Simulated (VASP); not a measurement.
VASP input:

**INCAR**
```
SYSTEM = MgB2
PREC = Accurate
ENCUT = 520
EDIFF = 1E-6
NELM = 100
ALGO = Normal
LREAL = .FALSE.
LASPH = .TRUE.
ISMEAR = 1
SIGMA = 0.1
GGA = PE
LWAVE = .FALSE.
LCHARG = .FALSE.
ISIF = 2
IBRION = 2
NSW = 2
EDIFFG = -0.01
```

KPOINTS:
```
Automatic mesh
0
Gamma
9 9 7
0 0 0
```

### POSCAR
```
MgB2
1
    1.5450000000    -2.6760180000     0.0000000000
    1.5450000000     2.6760180000     0.0000000000
    0.0000000000     0.0000000000     3.5200000000
Mg B
1 2
Direct
  0.0294927124   0.0481771906   0.0000000000
  0.3333330000   0.6666670000   0.5000000000
  0.6666670000   0.3333330000   0.5000000000
```

POTCAR, in this order: Mg B (PBE.64 set). Program: vasp_std.

**Question.** What happens when VASP runs on this input?

**Answer.** There is a fault: NSW is too small for the relaxation to finish. Convergence was not reached. Against the sound run, the energy per atom (σ→0) goes up by 0.006 eV/atom; the pressure rises by 0.24 GPa; the largest force increases by 0.386 eV/Å.

standard output:
```
 POSCAR found type information on POSCAR MgB
 POSCAR found :  2 types and       3 ions
 Reading from existing POTCAR
 Reading from existing POTCAR
 LDA part: xc-table for (Slater+PW92), standard interpolation
 POSCAR, INCAR and KPOINTS ok, starting setup
 WAVECAR not read
 entering main loop
       N       E                     dE             d eps       ncg     rms          rms(c)
DAV:   1     0.671634664800E+01    0.67163E+01   -0.39103E+03  2800   0.839E+02
DAV:   2    -0.166534633032E+02   -0.23370E+02   -0.22249E+02  3832   0.112E+02
DAV:   3    -0.169428292144E+02   -0.28937E+00   -0.28729E+00  3448   0.152E+01
DAV:   4    -0.169432965415E+02   -0.46733E-03   -0.46713E-03  3984   0.554E-01
DAV:   5    -0.169432968068E+02   -0.26532E-06   -0.26506E-06  3528   0.973E-03    0.521E+00
DAV:   6    -0.155372416482E+02    0.14061E+01   -0.23693E+00  2984   0.844E+00    0.242E+00
DAV:   7    -0.152867191167E+02    0.25052E+00   -0.10351E+00  3296   0.552E+00    0.739E-01
DAV:   8    -0.152846094837E+02    0.21096E-02   -0.13995E-02  2952   0.124E+00    0.592E-02
DAV:   9    -0.152844869811E+02    0.12250E-03   -0.57220E-04  3904   0.142E-01    0.415E-02
DAV:  10    -0.152844887247E+02   -0.17437E-05   -0.15691E-05  3192   0.357E-02    0.334E-03
DAV:  11    -0.152844884826E+02    0.24216E-06   -0.14432E-06  3728   0.789E-03
   1 F= -.15284488E+02 E0= -.15284352E+02  d E =-.152845E+02
 curvature:   0.00 expect dE= 0.000E+00 dE for cont linesearch  0.000E+00
 trial: gam= 0.00000 g(F)=  0.254E-01 g(S)=  0.000E+00 ort = 0.000E+00 (trialstep = 0.100E+01)
 search vector abs. value=  0.254E-01
 bond charge predicted
       N       E                     dE             d eps       ncg     rms          rms(c)
DAV:   1    -0.153059168327E+02   -0.21428E-01   -0.39771E-01  2816   0.543E+00    0.118E-01
DAV:   2    -0.153057671131E+02    0.14972E-03   -0.26970E-03  3976   0.468E-01    0.680E-02
DAV:   3    -0.153056427892E+02    0.12432E-03   -0.44669E-04  3288   0.135E-01    0.106E-02
DAV:   4    -0.153056441493E+02   -0.13601E-05   -0.16143E-05  3488   0.363E-02    0.545E-03
DAV:   5    -0.153056441708E+02   -0.21521E-07   -0.73803E-07  2840   0.735E-03
   2 F= -.15305644E+02 E0= -.15305516E+02  d E =-.211557E-01
 trial-energy change:   -0.021156  1 .order   -0.021162   -0.025407   -0.016917
 step:   2.9926(harm=  2.9926)  dis= 0.04325  next Energy=   -15.322504 (dE=-0.380E-01)
```

File OUTCAR:
```
------------------------ aborting loop because EDIFF is reached ----------------------------------------
  FORCE on cell =-STRESS in cart. coord.  units (eV):
  Direction    XX          YY          ZZ          XY          YZ          ZX
  --------------------------------------------------------------------------------------
  Total       -0.4603728     -0.4924470      0.1712805      0.0164757      0.0000000      0.0000000
  in kB      -25.3413683    -27.1069037      9.4281919      0.9069090      0.0000000      0.0000000
  external PRESSURE =     -14.3400267 kB  Pullay stress =       0.0000000 kB
  volume of cell :       29.11
      direct lattice vectors                 reciprocal lattice vectors
     1.545000000 -2.676018000  0.000000000     0.323624595 -0.186844782  0.000000000
     1.545000000  2.676018000  0.000000000     0.323624595  0.186844782  0.000000000
     0.000000000  0.000000000  3.520000000     0.000000000  0.000000000  0.284090909
 POSITION                                       TOTAL-FORCE (eV/Angst)
 -----------------------------------------------------------------------------------
      0.09369      0.03903      0.00000        -0.364860     -0.152035      0.000000
      1.55945      0.89877      1.76000         0.185112      0.078867      0.000000
      1.55686     -0.88780      1.76000         0.179748      0.073168      0.000000
 -----------------------------------------------------------------------------------
    total drift:                                0.000111      0.000050     -0.000000
  FREE ENERGIE OF THE ION-ELECTRON SYSTEM (eV)
  ---------------------------------------------------
  free  energy   TOTEN  =       -15.3056441708 eV

  energy  without entropy=      -15.3052589281  energy(sigma->0) =      -15.30551576
```
(Selected blocks of OUTCAR.)

To mend it, set NSW = 40.

The mended run (PBE GGA, plane waves, VASP's PBE PAW potentials (set 64)) converges, and its OSZICAR ends with
```
   6 F= -.15322900E+02 E0= -.15322770E+02  d E =-.220352E-03
```

The compound is MgB2 in the AlB2 type structure. In the starting cell atoms are displaced from their ideal sites.
